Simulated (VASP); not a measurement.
Method: AM05 GGA, VASP's PBE PAW potentials (set 64) (plane waves; VASP).

The input files of a VASP run:

### INCAR
```
SYSTEM = ZrSe2
PREC = Accurate
ENCUT = 520
EDIFF = 1E-7
NELM = 100
ALGO = Normal
LREAL = .FALSE.
LASPH = .TRUE.
ISMEAR = 0
SIGMA = 0.05
GGA = AM
LMAXMIX = 4
LWAVE = .FALSE.
LCHARG = .FALSE.
ISIF = 4
IBRION = 2
NSW = 30
EDIFFG = -0.01
```

File KPOINTS:
```
kpoints
0
Gamma
 7 7 4
0 0 0
```

**POSCAR**
```
ZrSe2
1.0
  1.8750055949  -3.2476051786   0.0000000000
  1.8750055949   3.2476051786   0.0000000000
  0.0000000000   0.0000000000   6.5126175792
Zr Se
1 2
Direct
  1.0000000000   0.0000000000   0.0000000000
  0.3333330000   0.6666670000   0.2419346903
  0.6666670000   0.3333330000   0.7580653097
```

POTCAR, in this order: Zr_sv Se (PBE.64 set). Program: vasp_std.

The run wrote:

OUTCAR:
```
 ion  position               nearest neighbor table
   1  0.000  0.000  0.000-   2 2.68   3 2.68   3 2.68   2 2.68   3 2.68   2 2.68
   2  0.333  0.667  0.242-   1 2.68   1 2.68   1 2.68
   3  0.667  0.333  0.758-   1 2.68   1 2.68   1 2.68
  LATTYP: Found a hexagonal cell.
 ALAT       =     3.7500113836
 C/A-ratio  =     1.7366927492
 Subroutine PRICEL returns:
 Original cell was already a primitive cell.
 Subroutine GETGRP returns: Found 12 space group operations
The static configuration has the point symmetry D_3d.
The dynamic configuration has the point symmetry D_3d.
 Subroutine INISYM returns: Found 12 space group operations
 Subroutine IBZKPT returns following result:
 Found     28 irreducible k-points:

 Following reciprocal coordinates:
            Coordinates               Weight
  0.000000  0.000000  0.000000      1.000000
  0.142857  0.000000  0.000000      6.000000
  0.285714 -0.000000  0.000000      6.000000
  0.428571 -0.000000  0.000000      6.000000
  0.142857  0.142857  0.000000      6.000000
  0.285714  0.142857  0.000000     12.000000
  0.428571  0.142857  0.000000      6.000000
  0.285714  0.285714  0.000000      6.000000
  0.000000  0.000000  0.250000      2.000000
  0.142857  0.000000  0.250000      6.000000
  0.000000  0.142857  0.250000      6.000000
  0.285714 -0.000000  0.250000      6.000000
 -0.000000  0.285714  0.250000      6.000000
  0.428571 -0.000000  0.250000      6.000000
 -0.000000  0.428571  0.250000      6.000000
  0.142857  0.142857  0.250000     12.000000
  0.285714  0.142857  0.250000     12.000000
 -0.142857  0.428571  0.250000     12.000000
  0.428571  0.142857  0.250000     12.000000
  0.285714  0.285714  0.250000     12.000000
  0.000000  0.000000  0.500000      1.000000
  0.142857  0.000000  0.500000      6.000000
...
```

### OSZICAR
```
       N       E                     dE             d eps       ncg     rms          rms(c)
DAV:   1     0.173865523317E+03    0.17387E+03   -0.11852E+04   896   0.136E+03
DAV:   2    -0.113999931397E+02   -0.18527E+03   -0.18292E+03  1184   0.303E+02
DAV:   3    -0.213599653706E+02   -0.99600E+01   -0.99091E+01  1608   0.660E+01
DAV:   4    -0.215816655088E+02   -0.22170E+00   -0.22165E+00  1184   0.827E+00
DAV:   5    -0.215869948397E+02   -0.53293E-02   -0.53292E-02  1440   0.976E-01    0.144E+01
DAV:   6    -0.201077767099E+02    0.14792E+01   -0.68413E+00  1072   0.140E+01    0.590E+00
DAV:   7    -0.200270732152E+02    0.80703E-01   -0.50193E-01  1176   0.423E+00    0.259E+00
DAV:   8    -0.200215881303E+02    0.54851E-02   -0.91800E-02  1264   0.191E+00    0.507E-01
DAV:   9    -0.200225038235E+02   -0.91569E-03   -0.90896E-03  1192   0.759E-01    0.217E-01
DAV:  10    -0.200228009936E+02   -0.29717E-03   -0.11714E-03  1280   0.276E-01    0.771E-02
DAV:  11    -0.200228114826E+02   -0.10489E-04   -0.68750E-05  1216   0.615E-02    0.232E-02
DAV:  12    -0.200228498334E+02   -0.38351E-04   -0.75252E-05  1032   0.541E-02    0.994E-03
DAV:  13    -0.200228523962E+02   -0.25628E-05   -0.20876E-06  1296   0.880E-03    0.372E-03
DAV:  14    -0.200228544113E+02   -0.20151E-05   -0.38493E-06  1064   0.120E-02    0.113E-03
DAV:  15    -0.200228543774E+02    0.33869E-07   -0.19630E-07  1024   0.253E-03
   1 F= -.20022854E+02 E0= -.20022854E+02  d E =-.200229E+02
       N       E                     dE             d eps       ncg     rms          rms(c)
DAV:   1    -0.200230891753E+02   -0.23476E-03   -0.91319E-03   896   0.748E-01    0.668E-02
DAV:   2    -0.200229490940E+02    0.14008E-03   -0.59768E-04  1088   0.150E-01    0.329E-02
DAV:   3    -0.200229262325E+02    0.22862E-04   -0.47723E-05  1176   0.474E-02    0.138E-02
DAV:   4    -0.200229212451E+02    0.49874E-05   -0.13541E-05  1240   0.262E-02    0.466E-03
DAV:   5    -0.200229213883E+02   -0.14319E-06   -0.19629E-06  1176   0.832E-03    0.194E-03
DAV:   6    -0.200229213803E+02    0.79901E-08   -0.20834E-07   800   0.268E-03
   2 F= -.20022921E+02 E0= -.20022921E+02  d E =-.670029E-04
       N       E                     dE             d eps       ncg     rms          rms(c)
DAV:   1    -0.200232303846E+02   -0.30900E-03   -0.14608E-02   896   0.945E-01    0.843E-02
DAV:   2    -0.200230050886E+02    0.22530E-03   -0.96414E-04  1072   0.191E-01    0.416E-02
DAV:   3    -0.200229687066E+02    0.36382E-04   -0.76377E-05  1160   0.600E-02    0.175E-02
DAV:   4    -0.200229607864E+02    0.79202E-05   -0.21870E-05  1256   0.332E-02    0.592E-03
DAV:   5    -0.200229610169E+02   -0.23057E-06   -0.31899E-06  1136   0.106E-02    0.247E-03
DAV:   6    -0.200229610119E+02    0.50766E-08   -0.34974E-07   880   0.344E-03
   3 F= -.20022961E+02 E0= -.20022961E+02  d E =-.106634E-03
       N       E                     dE             d eps       ncg     rms          rms(c)
DAV:   1    -0.200229828491E+02   -0.21832E-04   -0.10706E-03   896   0.256E-01    0.227E-02
DAV:   2    -0.200229663556E+02    0.16493E-04   -0.71478E-05  1080   0.518E-02    0.112E-02
DAV:   3    -0.200229636990E+02    0.26566E-05   -0.55823E-06  1160   0.162E-02    0.474E-03
DAV:   4    -0.200229630835E+02    0.61554E-06   -0.16066E-06  1256   0.901E-03    0.162E-03
DAV:   5    -0.200229631141E+02   -0.30578E-07   -0.22710E-07   720   0.291E-03
   4 F= -.20022963E+02 E0= -.20022963E+02  d E =-.108737E-03
       N       E                     dE             d eps       ncg     rms          rms(c)
DAV:   1    -0.200229943132E+02   -0.31230E-04   -0.34184E-03   896   0.355E-01    0.360E-02
DAV:   2    -0.200229887369E+02    0.55763E-05   -0.15766E-04  1008   0.730E-02    0.154E-02
DAV:   3    -0.200229868667E+02    0.18702E-05   -0.58109E-06  1288   0.158E-02    0.849E-03
DAV:   4    -0.200229865109E+02    0.35582E-06   -0.27382E-06  1088   0.106E-02    0.159E-03
DAV:   5    -0.200229865095E+02    0.13638E-08   -0.20304E-07   744   0.280E-03
   5 F= -.20022987E+02 E0= -.20022986E+02  d E =-.233955E-04
```

File OUTCAR:
```
------------------------ aborting loop because EDIFF is reached ----------------------------------------
  FORCE on cell =-STRESS in cart. coord.  units (eV):
  Direction    XX          YY          ZZ          XY          YZ          ZX
  --------------------------------------------------------------------------------------
  Total        0.0363896      0.0363896      0.0334733      0.0000000      0.0000000      0.0000000
  in kB        0.7350839      0.7350840      0.6761739      0.0000000      0.0000000      0.0000000
  external PRESSURE =       0.7154472 kB  Pullay stress =       0.0000000 kB
  volume of cell :       79.31
      direct lattice vectors                 reciprocal lattice vectors
     1.872530347 -3.243317923 -0.000000000     0.267018369 -0.154163117 -0.000000000
     1.872530347  3.243317923  0.000000000     0.267018369  0.154163117  0.000000000
     0.000000000 -0.000000000  6.529846669     0.000000000 -0.000000000  0.153142953
  FREE ENERGIE OF THE ION-ELECTRON SYSTEM (eV)
  ---------------------------------------------------
  free  energy   TOTEN  =       -20.0229865095 eV

  energy  without entropy=      -20.0229858638  energy(sigma->0) =      -20.02298619

 reached required accuracy - stopping structural energy minimisation
```
(Selected blocks of OUTCAR.)

### CONTCAR
```
ZrSe2
   1.00000000000000
     1.8725303473303452   -3.2433179229372233   -0.0000000000000000
     1.8725303473303452    3.2433179229372233    0.0000000000000000
     0.0000000000000000   -0.0000000000000000    6.5298466691508033
  Zr              Se
     1     2
Direct
     0.0000000000000000    0.0000000000000000    0.0000000000000000
     0.3333330000000032    0.6666669999999968    0.2416611548122410
     0.6666669999999968    0.3333330000000032    0.7583388451877592
```

Without a dispersion term in the relaxation, distances and binding between the weakly bound layers, chains or molecules are unreliable, and so is what depends on them.

The compound is ZrSe2 in the 1T layered structure. This run relaxes it. Symmetry was kept, so distortions that lower it aren't found.
